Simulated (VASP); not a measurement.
These are LDA (Ceperley-Alder, Perdew-Zunger), VASP's LDA PAW potentials (set 64) (plane waves; VASP) values and carry that method's errors.

The input files of a VASP run:

### KPOINTS
```
Automatic mesh
0
Gamma
6 6 6
0 0 0
```

File POSCAR:
```
LaCu2
1
    4.2581000000     0.0000000000     0.0000000000
   -2.1290500000     3.6876220000     0.0000000000
    0.0000000000     0.0000000000     3.7426200000
La Cu
1 2
Direct
  0.0000000000   0.0000000000   0.0000000000
  0.3333330000   0.6666670000   0.5000000000
  0.6666670000   0.3333330000   0.5000000000
```

**INCAR**
```
LCHARG  =  .FALSE.
ISMEAR  =  -1   ! Fermi-Dirac
LASPH  =  .TRUE.
SYSTEM  =  LaCu2
LREAL  =  .FALSE.
LWAVE  =  .FALSE.
ENCUT  =  300   ! plane-wave cut-off (eV)
NELM  =  100
EDIFF  =  1E-6
LMAXMIX  =  6   ! l cut-off of mixed one-centre charges
SIGMA  =  0.1
ISIF  =  2   ! forces and stress, cell fixed
ALGO  =  Normal
PREC  =  Accurate
```

POTCAR, in this order: La Cu (LDA.64 set). Program: vasp_std.

At this cut-off the stress carries a Pulay error, which pulls relaxed volumes low.

Question: Estimate the energy per atom (σ→0), pressure, band gap (on the k-mesh).

Answer: 
The energy per atom (σ→0) comes out as -5.156 eV/atom and the band gap (on the k-mesh) is none (metal, semimetal or under 0.01 eV). The pressure is -2.96 GPa.

OSZICAR:
```
...
DAV:  12    -0.155102631318E+02    0.13287E-01   -0.37409E-02  2156   0.201E+00    0.808E-01
DAV:  13    -0.154973560305E+02    0.12907E-01   -0.46644E-02  1952   0.360E+00    0.152E-01
DAV:  14    -0.154982830406E+02   -0.92701E-03   -0.22501E-02  2208   0.182E+00    0.205E-01
DAV:  15    -0.154977989494E+02    0.48409E-03   -0.18884E-03  1952   0.458E-01    0.119E-01
DAV:  16    -0.154974776877E+02    0.32126E-03   -0.12274E-03  2216   0.466E-01    0.309E-02
DAV:  17    -0.154974640110E+02    0.13677E-04   -0.13162E-04  2120   0.122E-01    0.111E-02
DAV:  18    -0.154974630394E+02    0.97161E-06   -0.96971E-06  1732   0.259E-02
   1 F= -.15497463E+02 E0= -.15469023E+02  d E =-.568801E-01
```

The structure comes from a measured LaCu2 entry of the Crystallography Open Database, whose conditions weren't checked. The lattice was scaled by 0.98 from the measured one, which makes the volume 5.9 % smaller, and the cell was held fixed. The pressure is that of this compressed cell. The electron count is odd and the run is not spin-polarised, which forces a metal.
